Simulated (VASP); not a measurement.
CaBiOF: single point with PBE

CaBiOF:

```
CELL_PARAMETERS angstrom
2.71378 2.69551 -0.01335
2.72914 -2.71087 0.00173
0.02948 0.03823 -13.67704
ATOMIC_POSITIONS crystal
O 0.25329 0.21551 0.98338
O 0.81121 0.76385 0.98263
Bi 0.28111 0.77619 0.89005
Bi 0.79449 0.20391 0.10506
F 0.06982 0.23150 0.50646
F 0.62096 0.77465 0.49929
Ca 0.02573 0.66902 0.61734
Ca 0.63025 0.16474 0.38626
```

The cell was built by a generator and needn't be a form met in nature.

```
Program             : VASP 6.6.1
Task                : single point
Functional          : PBE
Potentials or basis : VASP PAW PBE potentials, release 64 (O, Bi_d, F, Ca_sv)
Cutoff              : 520 eV
k mesh              : 4 × 4 × 1
Occupations         : methfessel-paxton, width 0.15 eV
Spin                : no spin polarisation
```

```json
{
 "Pressure": "-2.2 GPa",
 "Largest force": "1.971 eV/Å",
 "Band gap on the k mesh": "0.24 eV, indirect (least direct gap 0.29 eV)"
}
```

Forces on the atoms (eV/Å):
```
O    1.725 -0.478 -0.826
O   -1.445 -0.534 -0.572
Bi  -0.287  0.835 -0.343
Bi   0.030  0.160  1.554
F    0.433  0.200  0.299
F   -1.111  0.264  0.051
Ca   0.369 -0.048  0.595
Ca   0.287 -0.398 -0.757
```

Stress tensor (GPa, compression positive):
```
 1.42 -0.26 -0.41
-0.26 -0.08  0.26
-0.41  0.26 -7.80
```

Levels at points of the mesh, in eV from the valence-band top:
| k point | band 35 | band 36 | band 37 | band 38 | band 39 | band 40 | band 41 | band 42 |
| --- | --- | --- | --- | --- | --- | --- | --- | --- |
| (0.00, 0.00, 0.00) | -2.41 | -2.07 | -1.89 | -0.85 | 0.36 | 0.93 | 1.57 | 1.96 |
| (0.50, 0.00, 0.00) | -3.29 | -2.94 | -0.92 | 0.00 | 0.33 | 0.90 | 1.00 | 1.77 |
| (0.00, 0.50, 0.00) | -3.29 | -2.95 | -0.92 | -0.04 | 0.33 | 0.85 | 0.97 | 1.65 |
| (0.50, 0.50, 0.00) | -1.88 | -1.42 | -0.79 | -0.73 | 0.74 | 1.02 | 1.27 | 1.46 |

Wall time 6.8 min on 1 thread of Intel(R) Xeon(R) Platinum 8259CL CPU @ 2.50GHz (Skylake/Cascade Lake) (shared host), peak memory 0.35 GiB.

Caveat: the k mesh is coarse (spacing up to 0.46 Å⁻¹), so the values aren't converged; spin-orbit coupling is left out, which as a rule narrows the gap of such compounds by several tenths of an eV; an odd mesh through Γ misses points on the zone boundary, where band edges often lie; forces of over 1 eV/Å show positions far from the minimum, so gaps and moduli don't describe the material at rest.
